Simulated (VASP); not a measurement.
Calculation: PBEsol GGA, VASP's PBE PAW potentials (set 64) (plane waves; VASP).

VASP input:

### POSCAR
```
PbSe
1.0
  0.0000000000   2.9131823050   2.9131823050
  2.9131823050   0.0000000000   2.9131823050
  2.9131823050   2.9131823050   0.0000000000
Pb Se
1 1
Cart
  0.0000000000   0.0000000000   0.0000000000
  2.9131823050   2.9131823050   2.9131823050
```

INCAR:
```
# general
SYSTEM =PbSe
PREC   =Accurate
ENCUT  =500
LREAL  =.False.   # projection in real space or not
LASPH  =.True.

# electronic loop
EDIFF  =1E-6
NELM   =100   # most electronic steps
ALGO   =Normal   # blocked Davidson
LMAXMIX=4

# smearing
ISMEAR =0   # Gaussian
SIGMA  =0.05   # width (eV)

# functional
GGA    =PS

# ions
IBRION =2   # conjugate gradients
NSW    =40   # most ionic steps
ISIF   =3   # ions, shape and volume
EDIFFG =-0.02   # ionic stop
PSTRESS=200

# output
LWAVE  =.False.
LCHARG =.False.
```

File KPOINTS:
```
K-points
0
gamma
 8 8 8
0 0 0
```

POTCAR, in this order: Pb_d Se (PBE.64 set). Program: vasp_std.

The run wrote:

**OSZICAR**
```
       N       E                     dE             d eps       ncg     rms          rms(c)
DAV:   1     0.155423918361E+03    0.15542E+03   -0.96308E+03   812   0.149E+03
DAV:   2     0.322922922578E+01   -0.15219E+03   -0.14926E+03   824   0.353E+02
DAV:   3    -0.865119479320E+01   -0.11880E+02   -0.11735E+02  1112   0.103E+02
DAV:   4    -0.890173759031E+01   -0.25054E+00   -0.25038E+00   832   0.174E+01
DAV:   5    -0.891015715372E+01   -0.84196E-02   -0.84194E-02  1154   0.328E+00    0.330E+00
DAV:   6    -0.872445485856E+01    0.18570E+00   -0.42991E-01  1242   0.674E+00    0.202E+00
DAV:   7    -0.871483140038E+01    0.96235E-02   -0.94861E-02  1000   0.210E+00    0.890E-01
DAV:   8    -0.871487212430E+01   -0.40724E-04   -0.86000E-03  1004   0.132E+00    0.689E-02
DAV:   9    -0.871474312109E+01    0.12900E-03   -0.10623E-03  1206   0.445E-01    0.485E-02
DAV:  10    -0.871475537174E+01   -0.12251E-04   -0.91133E-05   878   0.894E-02    0.163E-02
DAV:  11    -0.871475346448E+01    0.19073E-05   -0.28842E-05  1216   0.708E-02    0.107E-02
DAV:  12    -0.871475318874E+01    0.27574E-06   -0.21951E-06   866   0.149E-02
   1 F= -.25423768E+01 E0= -.25423768E+01  d E =-.254238E+01
       N       E                     dE             d eps       ncg     rms          rms(c)
DAV:   1    -0.179571880225E+02   -0.92424E+01   -0.26433E+02  1034   0.262E+02    0.197E+01
DAV:   2    -0.819553683303E+01    0.97617E+01   -0.23667E+01   980   0.150E+02    0.610E+00
DAV:   3    -0.709946316951E+01    0.10961E+01   -0.46977E+00  1018   0.463E+01    0.130E+00
DAV:   4    -0.712281872909E+01   -0.23356E-01   -0.20990E-01   946   0.444E+00    0.717E-01
DAV:   5    -0.713732689580E+01   -0.14508E-01   -0.18594E-02   980   0.146E+00    0.195E-01
DAV:   6    -0.713880357357E+01   -0.14767E-02   -0.26312E-03  1280   0.800E-01    0.567E-02
DAV:   7    -0.713872486664E+01    0.78707E-04   -0.23098E-04   896   0.117E-01    0.136E-02
DAV:   8    -0.713872537616E+01   -0.50952E-06   -0.47459E-06   980   0.215E-02
   2 F= -.22529541E+01 E0= -.22529541E+01  d E =0.289423E+00
       N       E                     dE             d eps       ncg     rms          rms(c)
DAV:   1    -0.119590977368E+02   -0.48204E+01   -0.13472E+02  1022   0.288E+02    0.105E+01
DAV:   2    -0.896711857987E+01    0.29920E+01   -0.74091E+00   980   0.536E+01    0.408E+00
DAV:   3    -0.834994706833E+01    0.61717E+00   -0.28649E+00  1004   0.323E+01    0.658E-01
DAV:   4    -0.835256533251E+01   -0.26183E-02   -0.10086E-01   986   0.501E+00    0.225E-01
DAV:   5    -0.835125667924E+01    0.13087E-02   -0.52995E-03  1138   0.121E+00    0.117E-01
DAV:   6    -0.835081124245E+01    0.44544E-03   -0.17246E-03  1042   0.865E-01    0.493E-02
DAV:   7    -0.835080415240E+01    0.70900E-05   -0.23641E-04  1084   0.257E-01    0.225E-02
DAV:   8    -0.835080055938E+01    0.35930E-05   -0.46947E-05   980   0.153E-01    0.294E-03
DAV:   9    -0.835080013596E+01    0.42342E-06   -0.21623E-06   522   0.331E-02
   3 F= -.26835511E+01 E0= -.26835511E+01  d E =-.141174E+00
       N       E                     dE             d eps       ncg     rms          rms(c)
DAV:   1    -0.833533342034E+01    0.15467E-01   -0.53356E-02  1040   0.475E+00    0.229E-01
DAV:   2    -0.833387526839E+01    0.14582E-02   -0.30197E-03   998   0.123E+00    0.831E-02
DAV:   3    -0.833362834322E+01    0.24693E-03   -0.10744E-03  1016   0.664E-01    0.122E-02
DAV:   4    -0.833363265773E+01   -0.43145E-05   -0.26708E-05   830   0.650E-02    0.568E-03
DAV:   5    -0.833363507528E+01   -0.24176E-05   -0.33352E-06   956   0.278E-02    0.162E-03
DAV:   6    -0.833363502454E+01    0.50748E-07   -0.20527E-07   412   0.624E-03
   4 F= -.26837755E+01 E0= -.26837755E+01  d E =-.141399E+00
```

### OUTCAR
```
------------------------ aborting loop because EDIFF is reached ----------------------------------------
  FORCE on cell =-STRESS in cart. coord.  units (eV):
  Direction    XX          YY          ZZ          XY          YZ          ZX
  --------------------------------------------------------------------------------------
  Total        5.6341961      5.6341961      5.6341961     -0.0000000     -0.0000000     -0.0000000
  in kB      199.4455286    199.4455286    199.4455286     -0.0000000     -0.0000000     -0.0000000
  external PRESSURE =      -0.5544714 kB  Pullay stress =     200.0000000 kB
  volume of cell :       45.26
      direct lattice vectors                 reciprocal lattice vectors
     0.000000000  2.828542754  2.828542754    -0.176769469  0.176769469  0.176769469
     2.828542754 -0.000000000  2.828542754     0.176769469 -0.176769469  0.176769469
     2.828542754  2.828542754  0.000000000     0.176769469  0.176769469 -0.176769469
  FREE ENERGIE OF THE ION-ELECTRON SYSTEM (eV)
  ---------------------------------------------------
  free  energy   TOTEN  =        -8.3336350245 eV

  energy  without entropy=       -8.3336350245  energy(sigma->0) =       -8.33363502
  enthalpy is  TOTEN    =        -2.6837754796 eV   P V=        5.6498595450

 reached required accuracy - stopping structural energy minimisation
```
(Selected blocks of OUTCAR.)

File CONTCAR:
```
PbSe
   1.00000000000000
     0.0000000000000000    2.8285427535009711    2.8285427535009711
     2.8285427535009711   -0.0000000000000000    2.8285427535009711
     2.8285427535009711    2.8285427535009711    0.0000000000000000
  Pb              Se
     1     1
Direct
     1.0000000000000000    0.0000000000000000    1.0000000000000000
     0.5000000000000000    0.5000000000000000    0.5000000000000000
```

Energy and stress use the plane-wave basis of the starting cell.

The compound is PbSe in the rock salt structure. This run relaxes it under an external pressure of 20 GPa. Real PbSe leaves the rock salt structure well below that pressure, so the compressed cell is hypothetical. Symmetry was kept, so distortions that lower it aren't found.
